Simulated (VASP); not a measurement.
Level of theory: PBE GGA, VASP's PBE PAW potentials (set 64) (plane waves; VASP 6.6.1).

Input for VASP

### POSCAR
```
Cr
1.0
  2.7579238560   0.0000000000   0.0000000000
  0.0000000000   2.7579238560   0.0000000000
  0.0000000000   0.0000000000   2.7579238560
Cr
2
Cart
  0.0000000000   0.0000000000   0.0000000000
  1.3789619280   1.3789619280   1.3789619280
```

**KPOINTS**
```
Automatic mesh
0
Gamma
13 13 13
0 0 0
```

INCAR:
```
SYSTEM = Cr
PREC = Accurate
ENCUT = 500
EDIFF = 1E-6
NELM = 100
ALGO = Normal
LREAL = .FALSE.
LASPH = .TRUE.
ISMEAR = 1
SIGMA = 0.1
GGA = PE
LMAXMIX = 4
ISPIN = 2
MAGMOM = 1.0 -1.0
LORBIT = 10
LWAVE = .FALSE.
LCHARG = .FALSE.
IBRION = 2
ISIF = 3
NSW = 40
EDIFFG = -0.02
PSTRESS = 450
```

POTCAR, in this order: Cr_pv (PBE.64 set). Program: vasp_std.

Output

### OSZICAR
```
       N       E                     dE             d eps       ncg     rms          rms(c)
DAV:   1     0.225596327201E+03    0.22560E+03   -0.14072E+04  5376   0.183E+03
DAV:   2    -0.136786042993E+02   -0.23927E+03   -0.23761E+03  5672   0.498E+02
DAV:   3    -0.216104977215E+02   -0.79319E+01   -0.78755E+01  6880   0.103E+02
DAV:   4    -0.217173444644E+02   -0.10685E+00   -0.10683E+00  6456   0.122E+01
DAV:   5    -0.217197637867E+02   -0.24193E-02   -0.24184E-02  7368   0.144E+00    0.209E+01
DAV:   6    -0.188807345641E+02    0.28390E+01   -0.15038E+01  5648   0.490E+01    0.378E+00
DAV:   7    -0.188617385281E+02    0.18996E-01   -0.25669E-01  6000   0.628E+00    0.266E+00
DAV:   8    -0.188548948947E+02    0.68436E-02   -0.14479E-02  7864   0.188E+00    0.108E+00
DAV:   9    -0.188458868347E+02    0.90081E-02   -0.16211E-02  6632   0.158E+00    0.217E-01
DAV:  10    -0.188466409961E+02   -0.75416E-03   -0.48596E-03  6240   0.448E-01    0.166E-01
DAV:  11    -0.188469499191E+02   -0.30892E-03   -0.19322E-03  7632   0.379E-01    0.142E-01
DAV:  12    -0.188473897206E+02   -0.43980E-03   -0.50895E-03  6960   0.564E-01    0.121E-01
DAV:  13    -0.188481048742E+02   -0.71515E-03   -0.18287E-02  6928   0.108E+00    0.991E-02
DAV:  14    -0.188490612793E+02   -0.95641E-03   -0.16377E-01  6976   0.334E+00    0.490E-02
DAV:  15    -0.188492149557E+02   -0.15368E-03   -0.14694E-03  5376   0.471E-01    0.501E-02
DAV:  16    -0.188492205838E+02   -0.56281E-05   -0.66671E-05  8352   0.774E-02    0.453E-02
DAV:  17    -0.188492165600E+02    0.40238E-05   -0.45354E-03  6864   0.569E-01    0.359E-02
DAV:  18    -0.188491854993E+02    0.31061E-04   -0.23077E-03  6688   0.412E-01    0.583E-02
DAV:  19    -0.188492204940E+02   -0.34995E-04   -0.29760E-03  6912   0.505E-01    0.114E-02
DAV:  20    -0.188492228171E+02   -0.23231E-05   -0.60383E-05  6448   0.701E-02    0.871E-03
DAV:  21    -0.188492234421E+02   -0.62500E-06   -0.12528E-05  5360   0.260E-02    0.698E-03
DAV:  22    -0.188492238681E+02   -0.42591E-06   -0.48268E-06  4096   0.157E-02
   1 F= -.12957414E+02 E0= -.12957415E+02  d E =-.129574E+02  mag=    -0.0000
       N       E                     dE             d eps       ncg     rms          rms(c)
DAV:   1    -0.243438247322E+02   -0.54946E+01   -0.15500E+02  5408   0.185E+02    0.319E+01
DAV:   2    -0.179746320830E+02    0.63692E+01   -0.27388E+01  5552   0.722E+01    0.565E+00
DAV:   3    -0.177854080287E+02    0.18922E+00   -0.11084E+00  5680   0.105E+01    0.465E+00
DAV:   4    -0.177386340762E+02    0.46774E-01   -0.16331E-01  5376   0.614E+00    0.778E-01
DAV:   5    -0.177343164923E+02    0.43176E-02   -0.38250E-02  5840   0.191E+00    0.239E-01
DAV:   6    -0.177341525084E+02    0.16398E-03   -0.25292E-03  7120   0.642E-01    0.243E-01
DAV:   7    -0.177339010618E+02    0.25145E-03   -0.13801E-03  5600   0.509E-01    0.260E-02
DAV:   8    -0.177339056813E+02   -0.46194E-05   -0.44532E-05  6112   0.866E-02    0.341E-02
DAV:   9    -0.177339049049E+02    0.77633E-06   -0.16982E-05  5584   0.534E-02    0.114E-02
DAV:  10    -0.177339054672E+02   -0.56224E-06   -0.32079E-06  5456   0.224E-02
   2 F= -.12643900E+02 E0= -.12644115E+02  d E =0.313514E+00  mag=    -0.0000
       N       E                     dE             d eps       ncg     rms          rms(c)
DAV:   1    -0.227449006544E+02   -0.50110E+01   -0.10111E+02  5536   0.166E+02    0.169E+01
DAV:   2    -0.187684245277E+02    0.39765E+01   -0.22390E+01  5696   0.538E+01    0.253E+00
DAV:   3    -0.187063006641E+02    0.62124E-01   -0.17440E-01  5696   0.426E+00    0.146E+00
DAV:   4    -0.186816857535E+02    0.24615E-01   -0.70393E-02  5840   0.341E+00    0.249E-01
DAV:   5    -0.186814603302E+02    0.22542E-03   -0.24910E-03  7424   0.603E-01    0.191E-01
DAV:   6    -0.186815015625E+02   -0.41232E-04   -0.41259E-04  6080   0.272E-01    0.136E-01
DAV:   7    -0.186812138387E+02    0.28772E-03   -0.10012E-04  5776   0.151E-01    0.709E-03
DAV:   8    -0.186812127056E+02    0.11331E-05   -0.21573E-06  4672   0.136E-02    0.582E-03
DAV:   9    -0.186812110953E+02    0.16103E-05   -0.12387E-07  2688   0.381E-03    0.823E-04
DAV:  10    -0.186812107593E+02    0.33602E-06   -0.46760E-08  2688   0.201E-03
   3 F= -.12993903E+02 E0= -.12994063E+02  d E =-.364892E-01  mag=    -0.0000
       N       E                     dE             d eps       ncg     rms          rms(c)
DAV:   1    -0.186742554286E+02    0.69557E-02   -0.14502E-02  5504   0.187E+00    0.239E-01
DAV:   2    -0.186736329073E+02    0.62252E-03   -0.36800E-03  5600   0.719E-01    0.377E-02
DAV:   3    -0.186736238843E+02    0.90230E-05   -0.32630E-05  5632   0.739E-02    0.224E-02
DAV:   4    -0.186736193967E+02    0.44876E-05   -0.12561E-05  5552   0.477E-02    0.451E-03
DAV:   5    -0.186736185413E+02    0.85540E-06   -0.28398E-06  5312   0.216E-02
   4 F= -.12993967E+02 E0= -.12994136E+02  d E =-.365530E-01  mag=     0.0000
```

File OUTCAR:
```
------------------------ aborting loop because EDIFF is reached ----------------------------------------
  FORCE on cell =-STRESS in cart. coord.  units (eV):
  Direction    XX          YY          ZZ          XY          YZ          ZX
  --------------------------------------------------------------------------------------
  Total        5.6920203      5.6920203      5.6920203     -0.0000000     -0.0000000     -0.0000000
  in kB      450.9799565    450.9799565    450.9799565     -0.0000000     -0.0000000     -0.0000000
  external PRESSURE =       0.9799565 kB  Pullay stress =     450.0000000 kB
  volume of cell :       20.22
      direct lattice vectors                 reciprocal lattice vectors
     2.724414988 -0.000000000 -0.000000000     0.367051277  0.000000000  0.000000000
    -0.000000000  2.724414988 -0.000000000     0.000000000  0.367051277  0.000000000
     0.000000000  0.000000000  2.724414988     0.000000000  0.000000000  0.367051277
 POSITION                                       TOTAL-FORCE (eV/Angst)
 -----------------------------------------------------------------------------------
      0.00000      0.00000      0.00000         0.000000      0.000000      0.000000
      1.36221      1.36221      1.36221        -0.000000     -0.000000     -0.000000
 -----------------------------------------------------------------------------------
    total drift:                               -0.000000      0.000000      0.000000
  FREE ENERGIE OF THE ION-ELECTRON SYSTEM (eV)
  ---------------------------------------------------
  free  energy   TOTEN  =       -18.6736185413 eV

  energy  without entropy=      -18.6741254352  energy(sigma->0) =      -18.67378751
  enthalpy is  TOTEN    =       -12.9939667085 eV   P V=        5.6796518328

 total charge

# of ion       s       p       d       tot
------------------------------------------
    1        0.493   6.498   4.397  11.389
    2        0.493   6.498   4.397  11.389
--------------------------------------------------
tot          0.987  12.997   8.794  22.777

 magnetization (x)

# of ion       s       p       d       tot
------------------------------------------
    1       -0.000  -0.000  -0.000  -0.000
    2        0.000   0.000   0.000   0.000
--------------------------------------------------
tot          0.000   0.000   0.000   0.000

 reached required accuracy - stopping structural energy minimisation
```
(Selected blocks of OUTCAR.)

### CONTCAR
```
Cr
   1.00000000000000
     2.7244149881303565   -0.0000000000000000   -0.0000000000000000
    -0.0000000000000000    2.7244149881303565   -0.0000000000000000
     0.0000000000000000    0.0000000000000000    2.7244149881303565
  Cr
     2
Direct
     0.0000000000000000    0.0000000000000000    0.0000000000000000
     0.5000000000000000    0.5000000000000000    0.5000000000000000
```

Energy and stress use the plane-wave basis of the starting cell.

The crystal is bcc Cr, started with antiferromagnetic moments. They vanish in the run, so the relaxed state is non-magnetic. This run relaxes it under an external pressure of 45 GPa. Symmetry was kept, so distortions that lower it aren't found.
